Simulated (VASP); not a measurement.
A 63-atom supercell of SiC (zinc blende) holds O on the C site with a neighbouring Si vacancy in charge state -1. It is relaxed twice, with the total moment held at 1 and at 3 μB. Computed with PBE GGA, VASP's PBE PAW potentials (set 64) (plane waves; VASP 6.6.1). Settings: PREC = Normal, LREAL = Auto, ISYM = 0, NELECT = 255.0, EDIFF = 1E-5, 400 eV cut-off, 1×1×1 Γ-centred mesh, Gaussian smearing of 0.050 eV, potentials Si C O.

The cell is charged, with a uniform compensating background. The supercell is sampled at Γ alone, which is coarse: total energies, pressure and levels can be off, energies of defects by several tenths of an eV.

Task: Does this calculation settle which spin state lies lower?

Result: No. The state with 3 μB comes out lower by only 0.02 eV, which is within the error of the method. The two relaxed structures are nearly the same, and the highest filled level lies at 8.78 eV (spin down) with 1 μB and at 8.77 eV (spin up) with 3 μB. This suggests that the last electron sits in the same level in both and only turns its spin. That level may be a spread-out one near the conduction band edge, so the near-tie needn't hold for an electron bound tightly to the defect.

The cell is a supercell with a defect, built from SiC (zinc blende).
